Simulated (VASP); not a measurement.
```
CELL_PARAMETERS angstrom
      3.21300     0.00000     0.00000
      0.00000     3.21300     0.00000
      0.00000     0.00000     3.21300
ATOMIC_POSITIONS crystal
  Zn 0.50000 0.50000 0.50000
  Au 0.00000 0.00000 0.00000
```

The base run (VASP): PBE GGA, plane waves, VASP's PBE PAW potentials (set 64). Settings: 400 eV cut-off, 10×10×10 Γ-centred mesh, first-order Methfessel-Paxton smearing of 0.10 eV, potentials Zn Au.

One setting is varied; ΔE counts from the 14×14×14 mesh. The energies from 12×12×12 to 15×15×15 still scatter by about 4 meV/atom, so smaller differences don't show which mesh is closer to convergence. The base run took about 7 core-seconds. Costs are core time on shared hosts, one run each; read them as rough ratios.

Pressures at a finite cut-off, here 400 eV, hold a Pulay part, which wasn't tested here.

```csv
setting,cost over the base run,electronic steps,ΔE (meV/atom),pressure (GPa)
KPOINTS 1×1×1 Γ-centred mesh,about 1/3,11,40.7,1.58
KPOINTS 5×5×5 Γ-centred mesh,about 1/3,11,-14.0,-2.44
KPOINTS 4×4×4 Γ-centred mesh,about 1/2,11,19.4,-3.04
base run,reference,12,-1.7,-3.14
KPOINTS 13×13×13 Γ-centred mesh,within a factor of 2,12,-0.4,-2.95
KPOINTS 12×12×12 Γ-centred mesh,within a factor of 2,11,-3.1,-2.99
KPOINTS 14×14×14 Γ-centred mesh,within a factor of 2,11,0.0,-2.93
KPOINTS 15×15×15 Γ-centred mesh,within a factor of 2,12,-3.6,-2.86
```

Left out are runs that failed, have no time on record or changed the cell.

The compound is AuZn in the CsCl type structure. The cell was not relaxed at this level.
